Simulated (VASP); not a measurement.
Given:

```
CdI2
1.0
    2.12000    -3.67195     0.00000
    2.12000     3.67195     0.00000
    0.00000     0.00000     6.86000
Cd I
1 2
Direct
  0.00000   0.00000   0.00000
  0.33333   0.66667   0.24900
  0.66667   0.33333   0.75100
```

These are PBE GGA, VASP's PBE PAW potentials (set 64) (plane waves; VASP) values and carry that method's errors. Numerical set-up: 325 eV cut-off, 6×6×3 Γ-centred mesh, Gaussian smearing of 0.050 eV, potentials Cd I.

At this cut-off the stress carries a Pulay error, which pulls relaxed volumes low.

Question: Give the stress tensor in GPa (positive for a compressed cell).

Answer: 
```
2.00  0.00  0.00
0.00  2.00  0.00
0.00  0.00  2.00
```
The pressure is its mean diagonal, 2.00 GPa.

The compound is CdI2 in the 1T layered structure. The cell was not relaxed at this level. The run is one of a series of settings (ENCUT = 325 against the base run), some of them coarse on purpose.
